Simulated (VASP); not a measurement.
Write the native input for VASP 6.6.1 that does the following.

| Quantity | Value |
| --- | --- |
| Task | single point |
| Functional | PBE0 |
| Potentials or basis | VASP PAW PBE potentials, release 64 (Al, W_sv) |
| Cutoff | 520 eV |
| k mesh | 3 × 3 × 3 |
| Occupations | fermi-dirac, width 0.0397 eV |
| Spin | no spin polarisation |
| Dipole correction | no |
| Exchange at q = 0 | truncated |
| Grid for exact exchange (PRECFOCK) | Normal |
| Further INCAR settings | ALGO = Normal; EDIFF = 1e-06; NBANDS = 30 |

AlW3:

```xyz
4
Lattice="0.0000 4.4183 0.0000 4.4183 0.0000 0.0000 2.2091 2.2091 -4.2807" Properties=species:S:1:pos:R:3 pbc="T T T"
Al    0.0000    0.0000    0.0000
W     2.2091    2.2091    0.0000
W     4.4183    2.2091   -2.1403
W     2.2091    4.4183   -2.1403
```

The cell was built by a generator and needn't be a form met in nature.

One way to write it, as run:

POSCAR

```
AlW3
1.0
    0.0000000000      4.4182770000      0.0000000000
    4.4182770000      0.0000000000      0.0000000000
    2.2091390000      2.2091390000     -4.2806750000
Al W
1 3
Direct
    0.0000000000      0.0000000000      0.0000000000
    0.5000000000      0.5000000000      0.0000000000
    0.2500000000      0.7500000000      0.5000000000
    0.7500000000      0.2500000000      0.5000000000
```

INCAR.step1

```
  PREC = Accurate
  ENCUT = 520
  EDIFF = 1E-5
  ISMEAR = -1
  SIGMA = 0.0397
  LREAL = False
  LASPH = True
  NELM = 60
  ALGO = Normal
  ISIF = 2
  LWAVE = True
  LCHARG = False
  NBANDS = 30
  GGA = PE
```

INCAR.step2

```
  PREC = Accurate
  ENCUT = 520
  EDIFF = 1E-6
  ISMEAR = -1
  SIGMA = 0.0397
  LREAL = False
  LASPH = True
  NELM = 60
  ALGO = Normal
  ISIF = 2
  LWAVE = False
  LCHARG = False
  GGA = PE
  LHFCALC = True
  AEXX = 0.25
  PRECFOCK = Normal
  HFRCUT = -1
  NBANDS = 30
  ISTART = 1
```

KPOINTS

```
Automatic mesh
0
Gamma
  3 3 3
```

Potentials or basis: VASP PAW PBE potentials, release 64 (Al, W_sv).

Command:

```console
$ cat potpaw_PBE.64/Al/POTCAR potpaw_PBE.64/W_sv/POTCAR > POTCAR
$ cp INCAR.step1 INCAR
$ mpirun -np 1 vasp_std > vasp.out
$ cp INCAR.step2 INCAR
$ mpirun -np 1 vasp_std > vasp.out
```

It gave:

- Pressure: -42.4 GPa
- Band gap on the k mesh: none (metal or under the smearing width)

Caveat: the k mesh is coarse (spacing up to 0.53 Å⁻¹), so the values aren't converged, least of all with exact exchange; the pressure on the cell as given is tens of GPa; the PAW data sets were made with another functional, which shifts forces and pressure a little.

It took 16 min on 1 thread of AMD EPYC 9R45 (Zen 5), with other jobs on the host, peak memory 0.2 GiB.
